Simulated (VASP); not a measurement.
# A VASP study of MgCu3H6Cl2O6 (LDA): structure first, properties next

What structure does MgCu3H6Cl2O6 take at this level, and what are its properties? The steps: full relaxation (LDA), second relaxation, density, ELF and potential (LDA), bands along the symmetry lines (LDA), total and projected DOS (LDA) and optical spectrum (LDA). The start is a cell from a database of measured crystal structures.

Program: VASP 6.6.1. Level of theory: LDA, no spin polarisation; plane waves and PAW (Mg, Cu, H, Cl, O). Results are calculated unless marked as measured.

### Step 1. Set-up

Before any relaxation, the start is as follows. Symmetry: P-3m1, No. 164, trigonal system. Conventional cell: a = 6.273 Å, b = 6.273 Å, c = 5.747 Å, α = 90.00°, β = 90.00°, γ = 120.00°. Nearest to Mg lie 6 O at 2.11 Å. Nearest to Cu lie 4 O at 1.98 Å and 4 H at 2.32 Å and 2 Cl at 2.76 Å. H has 1 O at 0.79 Å nearest. Nearest to Cl lie 3 H at 2.48 Å and 3 Cu at 2.76 Å. O has 1 H at 0.79 Å and 2 Cu at 1.98 Å and 1 Mg at 2.11 Å nearest. Farther neighbours and most contacts between anions are not listed.

### Step 2. Full relaxation (LDA)

The start need not lie at this functional's minimum. ISIF = 3 frees volume, shape and positions, and EDIFFG sets the threshold on forces and stress at which the search stops. LDA, the lowest rung, knows the local density alone.

INCAR reads:

```
SYSTEM = MgCu3H6Cl2O6
PREC = Accurate
ENCUT = 520
EDIFF = 1E-06
NELM = 100
ISMEAR = 0
SIGMA = 0.05
LREAL = .FALSE.
ALGO = Normal
GGA = CA
NBANDS = 63
LASPH = .TRUE.
LORBIT = 11
LWAVE = .FALSE.
LCHARG = .FALSE.
KPAR = 8
IBRION = 2
NSW = 60
ISIF = 3
EDIFFG = -0.01
```

POSCAR reads:

```
MgCu3H6Cl2O6
1.0
    6.2733000000      0.0000000000      0.0000000000
   -3.1366500000      5.4328371656      0.0000000000
    0.0000000000      0.0000000000      5.7472000000
Mg Cu H Cl O
1 3 6 2 6
Direct
    0.0000000000      0.0000000000      0.0000000000
    0.5000000000      0.0000000000      0.0000000000
    0.0000000000      0.5000000000      0.0000000000
    0.5000000000      0.5000000000      0.0000000000
    0.2030000000      0.7970000000      0.2830000000
    0.2030000000      0.4060000000      0.2830000000
    0.5940000000      0.7970000000      0.2830000000
    0.7970000000      0.2030000000      0.7170000000
    0.4060000000      0.2030000000      0.7170000000
    0.7970000000      0.5940000000      0.7170000000
    0.6666666667      0.3333333333      0.3635500000
    0.3333333333      0.6666666667      0.6364500000
    0.6481000000      0.8240500000      0.1557900000
    0.1759500000      0.8240500000      0.1557900000
    0.1759500000      0.3519000000      0.1557900000
    0.8240500000      0.6481000000      0.8442100000
    0.8240500000      0.1759500000      0.8442100000
    0.3519000000      0.1759500000      0.8442100000
```

KPOINTS reads:

```
Automatic mesh
0
Gamma
4 4 4
0 0 0
```

PAW data sets: Mg, Cu, H, Cl and O (LDA family, release 64).

Launch:

```bash
mpirun -np 8 vasp_std
```

The log of the run:

```text
[banner, memory and clock lines left out]
running    8 mpi-ranks, on    1 nodes
 distrk:  each k-point on    1 cores,    8 groups
 distr:  one band on    1 cores,    1 groups

 POSCAR found type information on POSCAR MgCuH ClO
 POSCAR found :  5 types and      18 ions
|                                                                             |
|           W    W    AA    RRRRR   N    N  II  N    N   GGGG   !!!           |
|           W    W   A  A   R    R  NN   N  II  NN   N  G    G  !!!           |
|           W    W  A    A  R    R  N N  N  II  N N  N  G       !!!           |
|           W WW W  AAAAAA  RRRRR   N  N N  II  N  N N  G  GGG   !            |
|           WW  WW  A    A  R   R   N   NN  II  N   NN  G    G                |
|           W    W  A    A  R    R  N    N  II  N    N   GGGG   !!!           |
|                                                                             |
|     For optimal performance we recommend to set                             |
|       NCORE = 2 up to number-of-cores-per-socket                            |
|     NCORE specifies how many cores store one orbital (NPAR=cpu/NCORE).      |
|     This setting can greatly improve the performance of VASP for DFT.       |
|     The default, NCORE=1 might be grossly inefficient on modern             |
|     multi-core architectures or massively parallel machines. Do your        |
|     Unfortunately you need to use the default for GW and RPA                |
|     calculations (for HF NCORE is supported but not extensively tested      |
|     yet).                                                                   |
|                                                                             |

|                                                                             |
|               ----> ADVICE to this user running VASP <----                  |
|                                                                             |
|     You have a (more or less) 'large supercell' and for larger cells it     |
|     might be more efficient to use real-space projection operators.         |
|     Therefore, try LREAL= Auto in the INCAR file.                           |
|     Mind: For very accurate calculation, you might also keep the            |
|     reciprocal projection scheme (i.e. LREAL=.FALSE.).                      |
|                                                                             |

 LDA part: xc-table for (Slater(with rela. corr.)+CA(PZ))
 , standard interpolation
 POSCAR, INCAR and KPOINTS ok, starting setup
 FFT: planning ... GRIDC
 FFT: planning ... GRID_SOFT
 FFT: planning ... GRID
 WAVECAR not read
 entering main loop
       N       E                     dE             d eps       ncg     rms          rms(c)
DAV:   1     0.117625162493E+04    0.11763E+04   -0.38922E+04  1638   0.167E+03
DAV:   2     0.126570393259E+03   -0.10497E+04   -0.94671E+03  1798   0.455E+02
DAV:   3    -0.888919531285E+02   -0.21546E+03   -0.20791E+03  2057   0.224E+02
DAV:   4    -0.105655566665E+03   -0.16764E+02   -0.16596E+02  2548   0.676E+01
DAV:   5    -0.105922713675E+03   -0.26715E+00   -0.26668E+00  2548   0.111E+01    0.290E+01
DAV:   6    -0.899178295725E+02    0.16005E+02   -0.11352E+02  2437   0.118E+02    0.167E+01
DAV:   7    -0.856321319396E+02    0.42857E+01   -0.39635E+01  2166   0.134E+02    0.767E+00
DAV:   8    -0.853906453899E+02    0.24149E+00   -0.54639E+00  2588   0.182E+01    0.403E+00
DAV:   9    -0.851889105556E+02    0.20173E+00   -0.96184E-01  2668   0.141E+01    0.138E+00
DAV:  10    -0.851774181093E+02    0.11492E-01   -0.24247E-01  2636   0.527E+00    0.119E+00
DAV:  11    -0.851726441591E+02    0.47740E-02   -0.23935E-02  2228   0.107E+00    0.627E-01
DAV:  12    -0.851670230376E+02    0.56211E-02   -0.26406E-02  2516   0.365E+00    0.171E-01
DAV:  13    -0.851676455073E+02   -0.62247E-03   -0.10279E-02  2580   0.990E-01    0.275E-01
DAV:  14    -0.851674011693E+02    0.24434E-03   -0.89232E-04  2356   0.172E-01    0.749E-02
DAV:  15    -0.851674200475E+02   -0.18878E-04   -0.50554E-04  2412   0.115E-01    0.663E-02
DAV:  16    -0.851674045703E+02    0.15477E-04   -0.57003E-05  2364   0.674E-02    0.352E-02
DAV:  17    -0.851674037830E+02    0.78733E-06   -0.31300E-05  1980   0.236E-02    0.927E-03
DAV:  18    -0.851674039255E+02   -0.14254E-06   -0.36357E-06  1948   0.210E-02
   1 F= -.85167404E+02 E0= -.85156236E+02  d E =-.851674E+02
 curvature:   0.00 expect dE= 0.000E+00 dE for cont linesearch  0.000E+00
 trial: gam= 0.00000 g(F)=  0.229E+03 g(S)=  0.155E+02 ort = 0.000E+00 (trialstep = 0.100E+01)
 search vector abs. value=  0.244E+03
 bond charge predicted
       N       E                     dE             d eps       ncg     rms          rms(c)
DAV:   1     0.106477998153E+03    0.19165E+03   -0.11901E+04  2470   0.815E+02    0.583E+01
DAV:   2    -0.107068400059E+03   -0.21355E+03   -0.26424E+03  2731   0.421E+02    0.507E+01
DAV:   3    -0.756705512139E+02    0.31398E+02   -0.35437E+02  2534   0.129E+02    0.343E+01
DAV:   4    -0.719737476631E+02    0.36968E+01   -0.26552E+01  2294   0.333E+01    0.313E+01
DAV:   5    -0.522328826524E+02    0.19741E+02   -0.64417E+01  2660   0.334E+01    0.239E+01
DAV:   6    -0.591334277287E+02   -0.69005E+01   -0.34327E+01  2615   0.282E+01    0.327E+01
DAV:   7    -0.497646336467E+02    0.93688E+01   -0.59123E+01  2916   0.213E+01    0.164E+01
DAV:   8    -0.506010648544E+02   -0.83643E+00   -0.36613E+00  2284   0.162E+01    0.884E+00
DAV:   9    -0.514312329554E+02   -0.83017E+00   -0.63588E+00  2605   0.221E+01    0.783E+00
DAV:  10    -0.505085756391E+02    0.92266E+00   -0.14609E+00  2466   0.540E+00    0.546E+00
DAV:  11    -0.504060409852E+02    0.10253E+00   -0.14043E-01  2773   0.479E+00    0.549E+00
DAV:  12    -0.499054772305E+02    0.50056E+00   -0.20048E+00  2492   0.560E+00    0.253E+00
DAV:  13    -0.498579406319E+02    0.47537E-01   -0.71222E-02  2438   0.133E+00    0.210E+00
DAV:  14    -0.498687168233E+02   -0.10776E-01   -0.39675E-02  2637   0.132E+00    0.202E+00
DAV:  15    -0.498364250430E+02    0.32292E-01   -0.17453E-02  2532   0.996E-01    0.185E+00
DAV:  16    -0.497782300865E+02    0.58195E-01   -0.64323E-02  2684   0.809E-01    0.112E+00
DAV:  17    -0.497689520372E+02    0.92780E-02   -0.71734E-03  2404   0.373E-01    0.814E-01
DAV:  18    -0.497555972496E+02    0.13355E-01   -0.17629E-02  2788   0.460E-01    0.365E-01
DAV:  19    -0.497523589701E+02    0.32383E-02   -0.12506E-02  2564   0.366E-01    0.112E-01
DAV:  20    -0.497524120007E+02   -0.53031E-04   -0.98629E-04  2025   0.124E-01    0.183E-01
DAV:  21    -0.497524281745E+02   -0.16174E-04   -0.48541E-05  2500   0.420E-02    0.171E-01
DAV:  22    -0.497524845564E+02   -0.56382E-04   -0.27583E-04  2500   0.596E-02    0.702E-02
DAV:  23    -0.497524346657E+02    0.49891E-04   -0.61350E-05  2372   0.325E-02    0.363E-02
DAV:  24    -0.497524074721E+02    0.27194E-04   -0.51141E-05  2556   0.324E-02    0.274E-02
DAV:  25    -0.497524023848E+02    0.50873E-05   -0.50795E-06  2180   0.225E-02    0.221E-02
DAV:  26    -0.497523978626E+02    0.45222E-05   -0.54476E-06  1492   0.103E-02    0.172E-02
DAV:  27    -0.497523964668E+02    0.13958E-05   -0.13730E-06  1029   0.569E-03    0.112E-02
DAV:  28    -0.497523950979E+02    0.13690E-05   -0.17378E-06  1220   0.927E-03    0.451E-03
DAV:  29    -0.497523951567E+02   -0.58811E-07   -0.43765E-07   987   0.574E-03
   2 F= -.49752395E+02 E0= -.49746292E+02  d E =0.354150E+02
[... from here on, the cycles between the ionic steps are left out ...]
   3 F= -.53810110E+02 E0= -.53802465E+02  d E =0.313573E+02
   4 F= -.58536434E+02 E0= -.58528686E+02  d E =0.266310E+02
   5 F= -.73838098E+02 E0= -.73829249E+02  d E =0.113293E+02
   6 F= -.85255766E+02 E0= -.85246663E+02  d E =-.883619E-01
   7 F= -.91366279E+02 E0= -.91355507E+02  d E =-.619888E+01
   8 F= -.93634626E+02 E0= -.93623485E+02  d E =-.846722E+01
   9 F= -.94276089E+02 E0= -.94264877E+02  d E =-.910869E+01
  10 F= -.94410029E+02 E0= -.94398800E+02  d E =-.924263E+01
  11 F= -.94421005E+02 E0= -.94409772E+02  d E =-.925360E+01
  12 F= -.94421039E+02 E0= -.94409807E+02  d E =-.925364E+01
  13 F= -.94571807E+02 E0= -.94560572E+02  d E =-.150768E+00
  14 F= -.94711090E+02 E0= -.94699765E+02  d E =-.290051E+00
  15 F= -.94777054E+02 E0= -.94766346E+02  d E =-.659644E-01
  16 F= -.94777055E+02 E0= -.94766348E+02  d E =-.659652E-01
  17 F= -.94807741E+02 E0= -.94797243E+02  d E =-.306859E-01
  18 F= -.94879601E+02 E0= -.94869694E+02  d E =-.102546E+00
  19 F= -.94923331E+02 E0= -.94913811E+02  d E =-.146276E+00
  20 F= -.94926033E+02 E0= -.94916584E+02  d E =-.148978E+00
  21 F= -.94929460E+02 E0= -.94920001E+02  d E =-.342745E-02
  22 F= -.94931417E+02 E0= -.94921939E+02  d E =-.538409E-02
  23 F= -.94931480E+02 E0= -.94921997E+02  d E =-.544749E-02
  24 F= -.94934315E+02 E0= -.94924787E+02  d E =-.283450E-02
  25 F= -.94935473E+02 E0= -.94925899E+02  d E =-.399239E-02
  26 F= -.94935506E+02 E0= -.94925924E+02  d E =-.402546E-02
  27 F= -.94937143E+02 E0= -.94927568E+02  d E =-.163730E-02
  28 F= -.94940277E+02 E0= -.94930718E+02  d E =-.477080E-02
  29 F= -.94938640E+02 E0= -.94929087E+02  d E =-.313391E-02
  30 F= -.94940925E+02 E0= -.94931372E+02  d E =-.541889E-02
  31 F= -.94942089E+02 E0= -.94932531E+02  d E =-.116445E-02
  32 F= -.94942673E+02 E0= -.94933109E+02  d E =-.174821E-02
  33 F= -.94942735E+02 E0= -.94933169E+02  d E =-.181069E-02
  34 F= -.94943494E+02 E0= -.94933930E+02  d E =-.758689E-03
  35 F= -.94945353E+02 E0= -.94935792E+02  d E =-.261747E-02
  36 F= -.94947082E+02 E0= -.94937516E+02  d E =-.434704E-02
  37 F= -.94948485E+02 E0= -.94938906E+02  d E =-.140214E-02
  38 F= -.94948648E+02 E0= -.94939063E+02  d E =-.156552E-02
  39 F= -.94949431E+02 E0= -.94939851E+02  d E =-.783503E-03
  40 F= -.94950258E+02 E0= -.94940687E+02  d E =-.160957E-02
  41 F= -.94950674E+02 E0= -.94941121E+02  d E =-.416120E-03
  42 F= -.94951519E+02 E0= -.94942017E+02  d E =-.126119E-02
  43 F= -.94951376E+02 E0= -.94941965E+02  d E =-.111844E-02
  44 F= -.94951758E+02 E0= -.94942302E+02  d E =-.150071E-02
  45 F= -.94951750E+02 E0= -.94942296E+02  d E =0.795941E-05
  46 F= -.94951915E+02 E0= -.94942459E+02  d E =-.156480E-03
  47 F= -.94952007E+02 E0= -.94942545E+02  d E =-.920062E-04
  48 F= -.94952031E+02 E0= -.94942559E+02  d E =-.116365E-03
  49 F= -.94952021E+02 E0= -.94942555E+02  d E =0.100936E-04
  50 F= -.94952054E+02 E0= -.94942585E+02  d E =-.232069E-04
 curvature:  -0.27 expect dE=-0.272E-04 dE for cont linesearch -0.134E-07
 trial: gam= 0.37922 g(F)=  0.430E-04 g(S)=  0.581E-04 ort =-0.378E-05 (trialstep = 0.599E+00)
 search vector abs. value=  0.140E-03
 bond charge predicted
       N       E                     dE             d eps       ncg     rms          rms(c)
DAV:   1    -0.949522150390E+02   -0.16077E-03   -0.33965E-03  2270   0.539E-01    0.818E-02
DAV:   2    -0.949521242496E+02    0.90789E-04   -0.59341E-04  2357   0.432E-01    0.261E-02
DAV:   3    -0.949521077368E+02    0.16513E-04   -0.92844E-05  2510   0.247E-01    0.201E-02
DAV:   4    -0.949521025497E+02    0.51871E-05   -0.18723E-05  2524   0.692E-02    0.808E-03
DAV:   5    -0.949521014687E+02    0.10809E-05   -0.27265E-06  1741   0.144E-02    0.298E-03
DAV:   6    -0.949521013953E+02    0.73411E-07   -0.84671E-07   994   0.107E-02
  51 F= -.94952101E+02 E0= -.94942640E+02  d E =-.470748E-04
 trial-energy change:   -0.000047  1 .order   -0.000052   -0.000060   -0.000045
 step:   2.3589(harm=  2.3589)  dis= 0.00161  next Energy=   -94.952172 (dE=-0.118E-03)
 reached required accuracy - stopping structural energy minimisation
```

Elapsed: 17 min, on 8 MPI ranks of Intel Xeon Platinum 8259CL at 2.50GHz (Skylake/Cascade Lake), shared host; peak memory 3.5 GiB; 2.3 h of CPU time.

The logs omit lines about the potential files and the build; timing stands in the text.

[end of part 1 of 5]

[Lines on the potential files, build, host, timing and source positions are cut from VASP's logs without a mark.]

[Logs are printed without paths, hosts, clocks, repeated set-up lines and the standing remarks that a program may print on its own settings, such as how far it seeks lower states.]

[Hosts, paths, dates, database ids (printed as entryN), source tags and the programs' standing remarks are cut or masked in the printed files.]

[A measured line is paired with the nearest computed mode of its activity, which favours agreement.]

[In band tables of VASP the shares of atoms and orbitals are scaled to a sum of 1 inside the atoms' spheres.]
